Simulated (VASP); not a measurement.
Here is the system:

```
AgCl
1.0
    0.00000     2.79853     2.79853
    2.79853     0.00000     2.79853
    2.79853     2.79853     0.00000
Ag Cl
1 1
Direct
  0.00000   0.00000   0.00000
  0.49107   0.49107   0.50893
```

Calculation: PBE GGA, VASP's PBE PAW potentials (set 64) (plane waves; VASP). Settings: 480 eV cut-off, 8×8×8 Γ-centred mesh, Gaussian smearing of 0.050 eV, potentials Ag Cl.

Problem. Estimate the energy per atom (σ→0), band gap (on the k-mesh) with the smallest direct gap where there is one.

Solution. 
```
Quantity                                              Value
-----------------------------------  ----------------------
band gap (on the k-mesh)                            0.92 eV
smallest direct gap (on the k-mesh)                 2.98 eV
energy per atom (σ→0)                -260.5 kJ/mol of atoms
```

Total energies compare only between runs with the same potentials, cut-off and functional.

The compound is AgCl in the rock salt structure. This cell was strained or had an atom moved on purpose.
